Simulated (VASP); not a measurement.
Here is the system:

```yaml
crystal:
  lattice:
    - [-2.82404, 5.24218, 2.59521]
    - [2.82404, -5.24218, 2.59521]
    - [2.82404, 5.24218, -2.59521]
  atoms:
    - { symbol: Be, position: [0.25000, 0.25000, 0.00000] }
    - { symbol: Be, position: [0.75000, 0.75000, 0.00000] }
    - { symbol: Cl, position: [0.60438, 0.30521, 0.90959] }
    - { symbol: Cl, position: [0.39562, 0.69479, 0.09041] }
    - { symbol: Cl, position: [0.89562, 0.80521, 0.70083] }
    - { symbol: Cl, position: [0.10438, 0.19479, 0.29917] }
```

These are PBEsol GGA, VASP's PBE PAW potentials (set 64) (plane waves; VASP) values and carry that method's errors. Run with 400 eV cut-off, 6×6×6 Γ-centred mesh, Gaussian smearing of 0.010 eV, potentials Be Cl.

Without a dispersion term in the relaxation, distances and binding between the weakly bound layers, chains or molecules are unreliable, and so is what depends on them.

Q: Give the electronic dielectric tensor ε∞ (DFPT, local fields included).

A: 
```
2.26  0.00  0.00
0.00  2.27  0.00
0.00  0.00  2.61
```

Q: Give the diagonal elements of the Born effective charge tensors (those of Cl also have xy and yx elements).

A: 
| atom | Z*xx | Z*yy | Z*zz | mean |
|---|---|---|---|---|
| Be1 | 1.18 | 1.16 | 2.24 | 1.53 |
| Be2 | 1.18 | 1.16 | 2.24 | 1.53 |
| Cl3 | -0.59 | -0.58 | -1.12 | -0.76 |
| Cl4 | -0.59 | -0.58 | -1.12 | -0.76 |
| Cl5 | -0.59 | -0.58 | -1.12 | -0.76 |
| Cl6 | -0.59 | -0.58 | -1.12 | -0.76 |

Q: And the static tensor with the ions free?

A: 
```
2.59  0.00  0.00
0.00  2.58  0.00
0.00  0.00  4.23
```

Q: Which frequencies do the optical Γ-point modes have (no LO-TO splitting)?

A: 30, 128, 157, 157, 166, 167, 274, 276, 328, 434, 436, 498, 601, 604, 695 cm⁻¹.

The structure comes from a computed database's BeCl2 entry (Ibam). It was relaxed first, which changed the volume by +10 %.
